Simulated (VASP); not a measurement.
These are PBE GGA, VASP's PBE PAW potentials (set 64) (plane waves; VASP) values and carry that method's errors.

VASP ran on this input.

File POSCAR:
```
V3Si
1
    4.6925116824    -0.0000000000     0.0000000000
    0.0000000000     4.6925116824     0.0000000000
    0.0000000000     0.0000000000     4.6925116824
V Si
6 2
Direct
  0.2500000000   0.0000000000   0.5000000000
  0.5000000000   0.2500000000   0.0000000000
  0.5000000000   0.7500000000   0.0000000000
  0.7500000000   0.0000000000   0.5000000000
  0.0000000000   0.5000000000   0.7500000000
  0.0000000000   0.5000000000   0.2500000000
  0.5000000000   0.5000000000   0.5000000000
  0.0000000000   0.0000000000   0.0000000000
```

### INCAR
```
! general
SYSTEM  = V3Si
PREC    = Accurate
ENCUT   = 500   ! plane-wave cut-off (eV)
LREAL   = F
LASPH   = T   ! aspherical one-centre terms

! electronic loop
EDIFF   = 1E-6   ! SCF stop (eV)
NELM    = 100
ALGO    = Normal
LMAXMIX = 4   ! l cut-off of mixed one-centre charges

! smearing
ISMEAR  = 1   ! Methfessel-Paxton
SIGMA   = 0.1

! functional
GGA     = PE   ! PBE

! ions
IBRION  = 2
NSW     = 40   ! most ionic steps
ISIF    = 3
EDIFFG  = -0.02

! output
LWAVE   = F
LCHARG  = F
```

### KPOINTS
```
Automatic mesh
0
Gamma
7 7 7
0 0 0
```

POTCAR, in this order: V_sv Si (PBE.64 set). Program: vasp_std.

Output

OSZICAR:
```
       N       E                     dE             d eps       ncg     rms          rms(c)
DAV:   1     0.132917617858E+04    0.13292E+04   -0.49042E+04  2104   0.184E+03
DAV:   2     0.107182907996E+02   -0.13185E+04   -0.12992E+04  2048   0.637E+02
DAV:   3    -0.754274657065E+02   -0.86146E+02   -0.83820E+02  2598   0.170E+02
DAV:   4    -0.781845062012E+02   -0.27570E+01   -0.27172E+01  2560   0.287E+01
DAV:   5    -0.782335333755E+02   -0.49027E-01   -0.48873E-01  2544   0.384E+00    0.504E+01
DAV:   6    -0.689642462898E+02    0.92693E+01   -0.77302E+01  2336   0.516E+01    0.629E+00
DAV:   7    -0.686006336044E+02    0.36361E+00   -0.36998E+00  2389   0.117E+01    0.606E+00
DAV:   8    -0.685172593065E+02    0.83374E-01   -0.39760E-01  2410   0.246E+00    0.725E-01
DAV:   9    -0.685135185642E+02    0.37407E-02   -0.20778E-02  2570   0.654E-01    0.503E-01
DAV:  10    -0.685127082879E+02    0.81028E-03   -0.34944E-03  2610   0.363E-01    0.135E-01
DAV:  11    -0.685127369315E+02   -0.28644E-04   -0.12599E-04  2431   0.786E-02    0.479E-02
DAV:  12    -0.685127240933E+02    0.12838E-04   -0.31926E-05  2464   0.295E-02    0.207E-02
DAV:  13    -0.685127251241E+02   -0.10308E-05   -0.92311E-06  1896   0.111E-02    0.355E-03
DAV:  14    -0.685127247128E+02    0.41135E-06   -0.19018E-07  1408   0.265E-03
   1 F= -.68512725E+02 E0= -.68509377E+02  d E =-.685127E+02
       N       E                     dE             d eps       ncg     rms          rms(c)
DAV:   1    -0.687911463010E+02   -0.27842E+00   -0.62360E+00  2126   0.211E+01    0.571E+00
DAV:   2    -0.685296945089E+02    0.26145E+00   -0.23873E+00  2134   0.949E+00    0.143E+00
DAV:   3    -0.685144364703E+02    0.15258E-01   -0.82818E-02  2174   0.163E+00    0.559E-01
DAV:   4    -0.685120099625E+02    0.24265E-02   -0.31898E-02  2283   0.560E-01    0.182E-01
DAV:   5    -0.685113152492E+02    0.69471E-03   -0.34379E-03  2402   0.263E-01    0.118E-01
DAV:   6    -0.685112796651E+02    0.35584E-04   -0.25468E-04  2674   0.927E-02    0.292E-02
DAV:   7    -0.685112598678E+02    0.19797E-04   -0.16250E-04  2256   0.373E-02    0.911E-03
DAV:   8    -0.685112623073E+02   -0.24395E-05   -0.59583E-06  1922   0.118E-02    0.411E-03
DAV:   9    -0.685112631515E+02   -0.84427E-06   -0.18058E-07  1328   0.274E-03
   2 F= -.68511263E+02 E0= -.68507611E+02  d E =0.146156E-02
       N       E                     dE             d eps       ncg     rms          rms(c)
DAV:   1    -0.686012956750E+02   -0.90033E-01   -0.19289E+00  2098   0.117E+01    0.323E+00
DAV:   2    -0.685198210978E+02    0.81475E-01   -0.68720E-01  2111   0.519E+00    0.781E-01
DAV:   3    -0.685160000998E+02    0.38210E-02   -0.20659E-02  2146   0.827E-01    0.332E-01
DAV:   4    -0.685152368320E+02    0.76327E-03   -0.87730E-03  2314   0.295E-01    0.877E-02
DAV:   5    -0.685150613448E+02    0.17549E-03   -0.88453E-04  2473   0.124E-01    0.692E-02
DAV:   6    -0.685150559334E+02    0.54114E-05   -0.66422E-05  2384   0.511E-02    0.172E-02
DAV:   7    -0.685150487169E+02    0.72165E-05   -0.57750E-05  1898   0.232E-02    0.485E-03
DAV:   8    -0.685150474770E+02    0.12399E-05   -0.22290E-06  1753   0.831E-03    0.235E-03
DAV:   9    -0.685150471525E+02    0.32448E-06   -0.12529E-07  1216   0.263E-03
   3 F= -.68515047E+02 E0= -.68511562E+02  d E =-.232244E-02
```

OUTCAR:
```
------------------------ aborting loop because EDIFF is reached ----------------------------------------
  FORCE on cell =-STRESS in cart. coord.  units (eV):
  Direction    XX          YY          ZZ          XY          YZ          ZX
  --------------------------------------------------------------------------------------
  Total       -0.0001177     -0.0001177     -0.0001177     -0.0000000      0.0000000      0.0000000
  in kB       -0.0018132     -0.0018132     -0.0018132     -0.0000000      0.0000000      0.0000000
  external PRESSURE =      -0.0018132 kB  Pullay stress =       0.0000000 kB
  volume of cell :      103.96
      direct lattice vectors                 reciprocal lattice vectors
     4.702025096 -0.000000000 -0.000000000     0.212674322 -0.000000000  0.000000000
     0.000000000  4.702025096  0.000000000     0.000000000  0.212674322  0.000000000
    -0.000000000 -0.000000000  4.702025096     0.000000000 -0.000000000  0.212674322
  FREE ENERGIE OF THE ION-ELECTRON SYSTEM (eV)
  ---------------------------------------------------
  free  energy   TOTEN  =       -68.5150471525 eV

  energy  without entropy=      -68.5045925904  energy(sigma->0) =      -68.51156230

 reached required accuracy - stopping structural energy minimisation
```
(Selected blocks of OUTCAR.)

File CONTCAR:
```
V3Si
   1.00000000000000
     4.7020250955296614   -0.0000000000000000   -0.0000000000000000
     0.0000000000000000    4.7020250955296614    0.0000000000000000
    -0.0000000000000000   -0.0000000000000000    4.7020250955296614
  V               Si
     6     2
Direct
     0.2500000000000000    0.0000000000000000    0.5000000000000000
     0.5000000000000000    0.2500000000000000    0.0000000000000000
     0.5000000000000000    0.7500000000000000    0.0000000000000000
     0.7500000000000000    0.0000000000000000    0.5000000000000000
     0.0000000000000000    0.5000000000000000    0.7500000000000000
     0.0000000000000000    0.5000000000000000    0.2500000000000000
     0.5000000000000000    0.5000000000000000    0.5000000000000000
     0.0000000000000000    0.0000000000000000    0.0000000000000000
```

### OUTCAR
```
 val. band max:       10.3106791019   @ k =   0.2857   0.0000   0.0000

 cond. band min:      10.3178979005   @ k =   0.4286   0.2857   0.1429


 Fermi energy:        10.3107138045

 k-point     1 :       0.0000    0.0000    0.0000
  band No.  band energies     occupation
      1     -53.4782      2.00000
      2     -53.4015      2.00000
      3     -53.4015      2.00000
      4     -53.1872      2.00000
      5     -53.1872      2.00000
      6     -53.1872      2.00000
      7     -27.9794      2.00000
      8     -27.9794      2.00000
      9     -27.8571      2.00000
     10     -27.3946      2.00000
     11     -27.3946      2.00000
     12     -27.3946      2.00000
     13     -27.1059      2.00000
     14     -27.1059      2.00000
     15     -27.1059      2.00000
     16     -27.0918      2.00000
     17     -27.0918      2.00000
     18     -27.0918      2.00000
     19     -27.0175      2.00000
     20     -27.0175      2.00000
     21     -27.0175      2.00000
     22     -26.5616      2.00000
     23     -26.5616      2.00000
     24     -26.5616      2.00000
     25       0.3810      2.00000
     26       2.6484      2.00000
     27       6.7043      2.00000
     28       6.7043      2.00000
     29       6.7043      2.00000
     30       7.2236      2.00000
     31       7.2236      2.00000
     32       7.2236      2.00000
     33       7.7415      2.00000
     34       7.7415      2.00000
     35       8.4184      2.00000
     36       8.4184      2.00000
     37       8.4184      2.00000
     38       8.5276      2.00000
     39       9.4017      2.00000
     40       9.7224      2.00000
     41       9.7224      2.00000
     42       9.7224      2.00000
     43      10.3023      1.14214
     44      10.3023      1.14214
     45      12.3195      0.00000
     46      12.3195      0.00000
     47      12.3195      0.00000
     48      12.9695      0.00000
     49      12.9695      0.00000
     50      13.1702      0.00000
     51      13.1770      0.00000
...
```

The compound is V3Si in the A15 structure. This run relaxes it. Symmetry was kept, so distortions that lower it aren't found. The run is not spin-polarised, so no magnetic state was tried.
